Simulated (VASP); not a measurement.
Elastic constants (GPa) of a crystal from VASP with PBEsol GGA, VASP's PBE PAW potentials (set 64):

|  | xx | yy | zz | yz | xz | xy |
|---|---|---|---|---|---|---|
| xx | 61.2 | 34.0 | 34.0 | 0.0 | 0.0 | 0.0 |
| yy | 34.0 | 61.2 | 34.0 | 0.0 | 0.0 | 0.0 |
| zz | 34.0 | 34.0 | 61.2 | 0.0 | 0.0 | 0.0 |
| yz | 0.0 | 0.0 | 0.0 | 26.8 | 0.0 | 0.0 |
| xz | 0.0 | 0.0 | 0.0 | 0.0 | 26.8 | 0.0 |
| xy | 0.0 | 0.0 | 0.0 | 0.0 | 0.0 | 26.8 |

**Question.** Work out the Voigt, Reuss and Hill moduli, Young's modulus and Poisson's ratio.

**Answer.** All eigenvalues are positive (smallest 26.8 GPa), so the crystal is elastically stable. K_V = (C11+C22+C33+2(C12+C13+C23))/9 = (183.6 + 2×102.0)/9 = 43.1 GPa; G_V = (183.6 − 102.0 + 3×80.4)/15 = 21.5 GPa. From the compliances, K_R = 43.1 GPa and G_R = 19.3 GPa. Hill: K = 43.1 GPa, G = 20.4 GPa, E = 9KG/(3K+G) = 52.9 GPa, ν = (3K−2G)/(2(3K+G)) = 0.295. K/G = 2.11, above Pugh's 1.75; universal anisotropy A^U = 0.57.

**Question.** With a density of 5.67 g/cm³, what are the mean sound speeds?

**Answer.** v_l = √((K+4G/3)/ρ) = 3.52 km/s and v_t = √(G/ρ) = 1.90 km/s. The crystal is InSb (zinc blende), cubic.

The compound is InSb in the zinc blende structure. It was relaxed first.
